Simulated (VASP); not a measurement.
A cell of Li (bcc) near equilibrium:

```
Li
1.0
   -1.71410     1.71410     1.71410
    1.71410    -1.71410     1.71410
    1.71410     1.71410    -1.71410
Li
1
Direct
  0.00000   0.00000   0.00000
```

Method: PBE GGA, VASP's PBE PAW potentials (set 64) (plane waves; VASP).

| run | ΔE (meV/atom) | σxx | σyy | σzz | largest shear component, with its sign (GPa) | largest force (eV/Å) |
|---|---|---|---|---|---|---|
| as it is | 0.0 | -0.01 | -0.01 | -0.01 | 0.00 | 0.000 |
| after one change | 6.3 | 1.19 | 1.19 | 1.49 | 0.00 | 0.000 |
Stress is in GPa, positive when the cell is compressed. With the 14×14×14 k-mesh and 0.1 eV smearing used here, the small difference between σxx and σzz isn't reliable, not even in sign; go by the sign and rough size of the stresses.

Problem. Which change was made?
(A) uniaxial strain of +4.0 % along z
(B) isotropic strain of +0.5 %
(C) biaxial strain of -4.0 % in the xy plane
(D) biaxial strain of +2.0 % in the xy plane

Solution. C, biaxial strain of -4.0 % in the xy plane

The compound is Li in the bcc structure.
